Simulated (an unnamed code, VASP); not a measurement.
# Cross-check of Cs12Rb7Na25Cl44 between VASP and the unnamed code, part 3 of 3

Wanted: the spread between two codes on one cell, functional and k mesh. Of the first pair: The structure shown is frame 18 of the unnamed code's trajectory.

VASP 6.6.1 and the unnamed code.

So far. Step 6 (VASP: single point, PBE, pair 2): The run ends at a pressure of -0.20 GPa, with forces up to 0.90 eV/Å.

### Step 9. VASP: single point, PBE, pair 3

Level of this step: PBE; plane waves and PAW (Rb_sv, Na_pv, Cs_sv, Cl) (VASP).

The same cell, functional, mesh and smearing now go to VASP, with its own data sets.

INCAR reads:

```
SYSTEM = Cs12Rb7Na25Cl44
PREC = Accurate
ENCUT = 400
EDIFF = 1E-06
NELM = 120
ISMEAR = 0
SIGMA = 0.025
LREAL = Auto
ALGO = Normal
GGA = PE
NBANDS = 392
LORBIT = 11
LWAVE = .FALSE.
LCHARG = .FALSE.
ISIF = 2
LASPH = .TRUE.
GGA_COMPAT = .FALSE.
EFERMI = MIDGAP
NCORE = 2
```

POSCAR reads:

```
Cs12Rb7Na25Cl44
1.0
   15.3395000000      0.0000000000      0.0000000000
    0.0000000000     15.3395000000      0.0000000000
    0.0000000000      0.0000000000     15.3395000000
Rb Na Cs Cl
7 25 12 44
Direct
    0.8305485837      0.1252518009      0.4924280452
    0.5760878777      0.7585644904      0.3346523681
    0.3763812380      0.4963655921      0.7283483816
    0.6880667558      0.7801753643      0.9048534828
    0.9397894325      0.4589719352      0.5352064930
    0.6481958343      0.5814074774      0.1747384204
    0.0043091365      0.8239186414      0.4083118746
    0.1936438606      0.4866586264      0.0441344242
    0.8534567620      0.1862251051      0.7814074774
    0.4285602529      0.2996903419      0.5781479188
    0.4091984745      0.0912611232      0.3819094495
    0.1489879070      0.0479481078      0.5759509762
    0.5857492096      0.0387822289      0.8620228821
    0.8280648000      0.3718960853      0.2501711268
    0.0989080479      0.5374034356      0.2996186316
    0.8023208058      0.6309201734      0.4030248704
    0.7366863327      0.4350598129      0.9387854884
    0.3014309462      0.5759966101      0.4008800808
    0.3389158708      0.1395873399      0.6902050262
    0.5267837935      0.2461097167      0.8466508035
    0.4921737997      0.3157860426      0.0764431696
    0.2585155970      0.3466605822      0.2406466964
    0.9120571075      0.6519247694      0.1260797288
    0.7575540272      0.9265034714      0.3257342156
    0.5574888360      0.2071579908      0.2606212719
    0.8515988135      0.8270478177      0.6563577692
    0.5006877669      0.4090094201      0.3961863164
    0.2946575834      0.8109064833      0.4193943740
    0.9071547312      0.5844649434      0.8229603312
    0.9596792594      0.2955832980      0.0049219336
    0.7067309886      0.4212327651      0.5432184882
    0.0131946934      0.9680498061      0.0993578669
    0.2104697024      0.1362821474      0.9439486294
    0.1185371101      0.6789660680      0.6361159099
    0.6294403338      0.6459988918      0.6267088236
    0.0974933994      0.1378728120      0.2553407869
    0.1406043222      0.8204961048      0.8504970827
    0.4773949607      0.9314384432      0.1643339092
    0.1127611721      0.3721959647      0.8213109945
    0.2566706868      0.7554939861      0.1024740050
    0.6470745461      0.9866944816      0.5792040158
    0.3979725545      0.8266957854      0.6846246618
    0.7266794876      0.1447895955      0.0742592653
    0.1222660452      0.2915414453      0.5305714006
    0.5342155872      0.2362397731      0.4629551159
    0.9861012419      0.1276834317      0.0232536915
    0.1635907298      0.6796049415      0.4036833013
    0.6456859741      0.5412040810      0.3987939633
    0.0459988918      0.0992144464      0.4607712116
    0.1473972424      0.1549659376      0.7124743310
    0.4753479579      0.1717787412      0.9942957724
    0.6329736954      0.9409367972      0.0093679716
    0.5619870270      0.4162782359      0.9532905245
    0.8889012028      0.3472342645      0.8416571596
    0.3059486945      0.6691613156      0.7926985886
    0.4540891163      0.6969849082      0.1516933407
    0.1907558917      0.8744678770      0.5852928713
    0.9258580788      0.6695524626      0.5139411324
    0.8271130089      0.3324945402      0.4438215066
    0.5390723296      0.4477981681      0.5883894521
    0.1374425503      0.3161380749      0.0606277910
    0.1343655269      0.4748459859      0.6412790508
    0.7598878712      0.7470256527      0.2534241664
    0.1868965742      0.9668046546      0.0748655432
    0.8154437889      0.3593924183      0.0835098928
    0.0351445614      0.7518889142      0.0551908472
    0.2568271456      0.5303888653      0.1953909841
    0.3077610092      0.0867824897      0.5279767919
    0.8501189739      0.0440822713      0.6933342025
    0.8013820529      0.5050751328      0.6582939470
    0.4843834545      0.0648065452      0.7434922911
    0.1031976270      0.3668698458      0.3207796864
    0.9362299945      0.9763486424      0.2580527397
    0.6081358584      0.8336712409      0.7200365071
    0.7971185501      0.6094592392      0.9614394211
    0.9279181199      0.7697904104      0.7918967372
    0.9037191564      0.5470582483      0.2588806676
    0.5681475928      0.9518237231      0.3712311353
    0.5945630562      0.3739235308      0.2243489032
    0.0683138303      0.5390462531      0.9488314482
    0.3832849832      0.2228364679      0.2480719711
    0.6868802764      0.1631017960      0.8435216272
    0.3311255256      0.4108543303      0.4442452492
    0.3950063561      0.2823560090      0.7490596173
    0.4159718374      0.7107663222      0.4775318622
    0.8130447537      0.8541803840      0.5023762183
    0.3216010952      0.9540402230      0.3255712377
    0.7184719189      0.1093712311      0.2897747645
```

KPOINTS reads:

```
Automatic mesh
0
Gamma
1 1 1
0 0 0
```

The projector-augmented-wave data sets are Rb_sv, Na_pv, Cs_sv and Cl (PBE family, release 64).

Command:

```
> mpirun -np 8 vasp_gam
```

The log of the run:

```text
[... set-up lines as in an earlier step ...]
 entering main loop
       N       E                     dE             d eps       ncg     rms          rms(c)
DAV:   1     0.715146705332E+04    0.71515E+04   -0.27602E+05   872   0.129E+03
DAV:   2     0.756807648876E+03   -0.63947E+04   -0.61939E+04  1000   0.337E+02
DAV:   3    -0.249553059897E+03   -0.10064E+04   -0.10009E+04   952   0.153E+02
DAV:   4    -0.299330245478E+03   -0.49777E+02   -0.49582E+02   928   0.394E+01
[...]
DAV:  20    -0.279235503266E+03    0.34229E-05   -0.95681E-06   768   0.512E-03    0.589E-03
DAV:  21    -0.279235502186E+03    0.10801E-05   -0.51638E-06   792   0.414E-03    0.527E-03
DAV:  22    -0.279235501698E+03    0.48825E-06   -0.20172E-06   680   0.246E-03
   1 F= -.27923550E+03 E0= -.27923550E+03  d E =0.000000E+00
```

From OUTCAR (step 9):

```text
  Total      -10.5817560     -4.2931511     -9.8352915      2.6888800     -0.8280639     -2.3646489
  in kB       -4.6971531     -1.9056939     -4.3658037      1.1935714     -0.3675707     -1.0496479
  external PRESSURE =      -3.6562169 kB  Pullay stress =       0.0000000 kB

 POSITION                                       TOTAL-FORCE (eV/Angst)
 -----------------------------------------------------------------------------------
     12.74020      1.92130      7.55360         0.314348      0.037314     -0.304060
      8.83690     11.63600      5.13340        -0.475260     -0.417077      0.161488
      5.77350      7.61400     11.17250         0.113400     -0.255801     -0.166705
     10.55460     11.96750     13.88000         0.243440     -0.044008      0.091547
     14.41590      7.04040      8.20980         0.693550      0.389636     -0.089531
      9.94300      8.91850      2.68040        -0.099200     -0.242037     -0.140537
      0.06610     12.63850      6.26330         0.028312      0.384559     -0.185931
      2.97040      7.46510      0.67700        -0.253423     -0.184504      0.166970
     13.09160      2.85660     11.98640        -0.225623     -0.021174      0.256092
[...]
13.99050     10.00020      1.93400        -0.035448      0.181256     -0.409294
     11.62050     14.21210      4.99660         0.152365      0.163551     -0.217827
      8.55160      3.17770      3.99780         0.356294      0.077656      0.636148
     13.06310     12.68650     10.06820         0.178423      0.229199      0.265998
[...]
-----------------------------------------------------------------------------------
    total drift:                                0.005546     -0.001742     -0.000774

  FREE ENERGIE OF THE ION-ELECTRON SYSTEM (eV)
  ---------------------------------------------------
  free  energy   TOTEN  =      -279.2355016977 eV

  energy  without entropy=     -279.2355016977  energy(sigma->0) =     -279.23550170

[... 2 parts as in an earlier step ...]

[... 1 further part left out ...]
[key lines of the parts left out:]
E-fermi :  -0.0330
```

The run ends at a pressure of -0.37 GPa, with forces up to 1.0 eV/Å.

### Step 10. Side by side

What differs besides the data sets and the points named for the pairs above, as far as they apply: the data sets hold 704 valence electrons in the unnamed code (on its default PAW (the set named soft_2) files) and 654 in VASP. Total energies have different zeros and are not compared.

Forces on 8 of the 88 atoms, those with the largest forces and the largest differences (eV/Å; atoms numbered as in POSCAR):

```
atom         unnamed x, y, z            VASP x, y, z
 Rb5    0.682, 0.387, -0.088    0.694, 0.390, -0.090
Na13    0.168, -0.566, 0.782    0.171, -0.576, 0.794
Na25     0.354, 0.080, 0.634     0.356, 0.078, 0.636
Cl71  -0.532, -0.205, -0.526  -0.540, -0.203, -0.535
Cl80   -0.100, 0.036, -0.430   -0.108, 0.046, -0.430
Cl82     0.370, 0.597, 0.038     0.376, 0.605, 0.034
Cl84   -0.367, 0.705, -0.083   -0.370, 0.711, -0.080
Cl86   -0.560, 0.491, -0.692   -0.562, 0.491, -0.704
```

The forces differ by 3.7 meV/Å r.m.s., which is 1.5 % of the r.m.s. force of 0.245 eV/Å (both taken over all components).

### Step 11. Outcome

* r.m.s. force difference (single point, PBE, pair 1): 1.8 % of the r.m.s. force
* r.m.s. force difference (single point, PBE, pair 2): 1.8 % of the r.m.s. force
* r.m.s. force difference (single point, PBE, pair 3): 1.5 % of the r.m.s. force

What this shows: The r.m.s. force difference is 1.8 % of the r.m.s. force (single point, PBE, pair 1), within the 3 % picked in this series as the mark of a large difference. The data sets hold unlike numbers of valence electrons (704 in the unnamed code and 654 in VASP), so part of the differences may come from the potentials. How closely two codes agree says nothing of how well the functional describes the real material.

[Lines on the potential files, build, host, timing and source positions are cut from VASP's logs without a mark.]

[Logs are printed without paths, hosts, clocks, repeated set-up lines and the standing remarks that a program may print on its own settings, such as how far it seeks lower states.]

[Hosts, paths, dates, database ids (printed as entryN), source tags and the programs' standing remarks are cut or masked in the printed files.]

[VASP runs that did not converge can be left out without a line of their own.]
